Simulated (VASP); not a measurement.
All values below come from PBE GGA, VASP's PBE PAW potentials (set 64) (plane waves; VASP 6.6.1).

VASP input:

**INCAR**
```
SYSTEM = Re
LWAVE = .False.
SIGMA = 0.1
PREC = Accurate
NELM = 100
EDIFF = 1E-7   ! SCF stop (eV)
LMAXMIX = 6   ! l cut-off of mixed one-centre charges
ISMEAR = 1
LREAL = .False.
LCHARG = .False.
ALGO = Normal   ! blocked Davidson
LASPH = .True.   ! aspherical one-centre terms
ISIF = 2
GGA = PE   ! PBE
ENCUT = 480
```

**KPOINTS**
```
Automatic mesh
0
Gamma
14 14 8
0 0 0
```

**POSCAR**
```
Re
2.7726690
  0.4999250435  -0.8658955335   0.0173179107
  0.4999250435   0.8658955335  -0.0173179107
  0.0000000000  -0.0323560543   1.6178027158
Re
2
Cart
  0.4999250435   0.2805434082   0.3986780305
  0.4999250435  -0.3128994625   1.2191246853
```

POTCAR, in this order: Re (PBE.64 set). Program: vasp_std.

Unless said otherwise, spin-orbit coupling is left out, though it shifts the bands of the heavy elements here.

**Question.** What does the run give for the energy per atom (σ→0), band gap (on the k-mesh)?

**Answer.** 
```json
{
 "energy per atom (σ→0)": "-12414 meV/atom",
 "band gap (on the k-mesh)": "none (metal, semimetal or under 0.01 eV)"
}
```

File OSZICAR:
```
...
DAV:   7    -0.248430780529E+02    0.35503E+00   -0.74105E-01 18340   0.257E+01    0.742E-01
DAV:   8    -0.248291476461E+02    0.13930E-01   -0.12143E-02 18586   0.156E+00    0.254E-01
DAV:   9    -0.248284840947E+02    0.66355E-03   -0.49624E-04 18387   0.233E-01    0.375E-02
DAV:  10    -0.248284993197E+02   -0.15225E-04   -0.45145E-05 16001   0.637E-02    0.553E-03
DAV:  11    -0.248284990240E+02    0.29567E-06   -0.61020E-07 13125   0.175E-02    0.327E-03
DAV:  12    -0.248284982325E+02    0.79152E-06   -0.56740E-08  8525   0.750E-03    0.962E-04
DAV:  13    -0.248284982436E+02   -0.11108E-07   -0.28094E-08  8316   0.720E-03
   1 F= -.24828498E+02 E0= -.24828598E+02  d E =0.299229E-03
```

The compound is Re in the hcp structure. This cell was strained or had an atom moved on purpose.
